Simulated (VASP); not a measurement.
These are PBEsol GGA, VASP's PBE PAW potentials (set 64) (plane waves; VASP) values and carry that method's errors. For the first row: Numerical set-up: 400 eV cut-off, 7×7×7 Γ-centred mesh, tetrahedra with Blöchl corrections, potentials As Te.

```json
[
 {"system": "Te3As2 (relaxed from the Bi2Te3 structure, space group R-3m)", "energy (eV/atom)": "-4.1765"},
 {"system": "As (a7)", "energy (eV/atom)": "-5.1080"},
 {"system": "Te (trig)", "energy (eV/atom)": "-3.5255"}
]
```

The references are the elements' solids at the same level; no temperature or zero-point terms are added.    Spin-orbit coupling is left out. The compound's stable phase at ambient conditions is monoclinic, not the layered R-3m structure computed here.

Question: What is the formation energy per atom of Te$_{3}$As$_{2}$ in this R-3m structure?

Answer: The references average (2×(-5.1080) + 3×(-3.5255))/5 = -4.1585 eV, so the formation energy is -4.1765 − (-4.1585) = -0.018 eV/atom.
